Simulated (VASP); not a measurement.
VASP input:

**POSCAR**
```
Sn
1
    0.0000000000     3.3069118771     3.3069118771
    3.3069118771     0.0000000000     3.3069118771
    3.3069118771     3.3069118771     0.0000000000
Sn
2
Direct
  0.0000000000   0.0000000000   0.0000000000
  0.2500000000   0.2500000000   0.2500000000
```

File KPOINTS:
```
Automatic mesh
0
Gamma
11 11 11
0 0 0
```

INCAR:
```
ALGO  =  Normal
EDIFF  =  1E-7
ENCUT  =  520
GGA  =  PE
ISIF  =  2
ISMEAR  =  -5
IVDW  =  11
LASPH  =  .True.
LCHARG  =  .True.
LMAXMIX  =  4
LORBIT  =  11
LREAL  =  .False.
LWAVE  =  .False.
NEDOS  =  601
NELM  =  100
PREC  =  Accurate
SYSTEM  =  Sn
```

POTCAR, in this order: Sn_d (PBE.64 set). Program: vasp_std.

Task: Write an equivalent input for Quantum ESPRESSO's pw.x.

Result: One equivalent input (not run):
```
&CONTROL
  calculation = 'scf'
  pseudo_dir = './pseudo'
  outdir = './out'
  tprnfor = .true.
  tstress = .true.
/
&SYSTEM
  ibrav = 0
  nat = 2
  ntyp = 1
  ecutwfc = 72
  occupations = 'tetrahedra'
  input_dft = 'pbe'
  vdw_corr = 'grimme-d3'
  dftd3_version = 3
  dftd3_threebody = .false.
/
&ELECTRONS
  conv_thr = 7.3e-09
  electron_maxstep = 100
/
ATOMIC_SPECIES
  Sn 118.710 Sn.upf
CELL_PARAMETERS angstrom
     0.0000000    3.3069119    3.3069119
     3.3069119    0.0000000    3.3069119
     3.3069119    3.3069119    0.0000000
ATOMIC_POSITIONS crystal
  Sn   0.0000000  0.0000000  0.0000000
  Sn   0.2500000  0.2500000  0.2500000
K_POINTS automatic
  11 11 11 0 0 0
```
The two are equivalent in intent, not identical: the potentials are each code's own (VASP's PAW set, PseudoDojo norm-conserving files in pw.x), so ENCUT and ecutwfc are chosen apart and not converted; conv_thr bounds pw.x's estimated SCF error, while EDIFF bounds the energy change between steps.

The compound is Sn in the diamond structure, grey tin, stable below 13 °C. It was relaxed first, which changed the volume by +6 %.
